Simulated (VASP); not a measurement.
Set up this calculation in VASP 6.6.1, as the native input.

- Task: single point
- Functional: PBE
- Dispersion: D3(BJ)
- Potentials or basis: VASP PAW PBE potentials, release 64 (Sb, Pb_d, O)
- Cutoff: 520 eV
- k mesh: 16 × 16 × 6
- Occupations: gaussian, width 0.1 eV
- Spin: no spin polarisation
- Dipole correction: no
- Further INCAR settings: ALGO = Fast; EDIFF = 1e-06; NBANDS = 24

The structure of SbPbO2 lies in POSCAR:

```
SbPbO2
1.0
    3.0746579388      0.0000000000      0.0000000000
    0.0000000000      3.0746579388      0.0000000000
    0.0000000000      0.0000000000      7.3289395317
Sb Pb O
1 1 2
Direct
    0.5000000000      0.5000000000      0.5000000000
    0.0000000000      0.0000000000      0.0000000000
    0.0000000000      0.0000000000      0.3301725627
    0.0000000000      0.0000000000      0.6698274373
```

The cell was built by a generator and needn't be a form met in nature.

One way to write it, as run:

INCAR

```
PREC = Accurate
ENCUT = 520
EDIFF = 1E-6
ISMEAR = 0
SIGMA = 0.1
LREAL = F
LASPH = T
NELM = 100
ALGO = Fast
ISIF = 2
LWAVE = F
LCHARG = T
GGA = PE
IVDW = 12
LELF = T
LVHAR = T
NBANDS = 24
```

KPOINTS

```
regular mesh
0
Gamma
  16 16 6
```

Potentials or basis: VASP PAW PBE potentials, release 64 (Sb, Pb_d, O).

Run with:

```bash
$ cat potpaw_PBE.64/Sb/POTCAR potpaw_PBE.64/Pb_d/POTCAR potpaw_PBE.64/O/POTCAR > POTCAR
$ mpirun -np 1 vasp_std > vasp.out
```

Results of the run:

```
Pressure                   : -0.6 GPa
Largest force              : 0.056 eV/Å
Band gap on the k mesh     : none (metal or under the smearing width)
Dispersion energy per atom : -0.292 eV
```

Caveat: an odd number of electrons without spin polarisation forces a metal; a magnetic or distorted state may lie lower; pairwise dispersion overbinds metals, which lowers pressure and volume.

Wall time 2.6 min on 1 thread of Intel(R) Xeon(R) Platinum 8559C (Emerald Rapids), with other jobs on the host, peak memory 0.4 GiB.
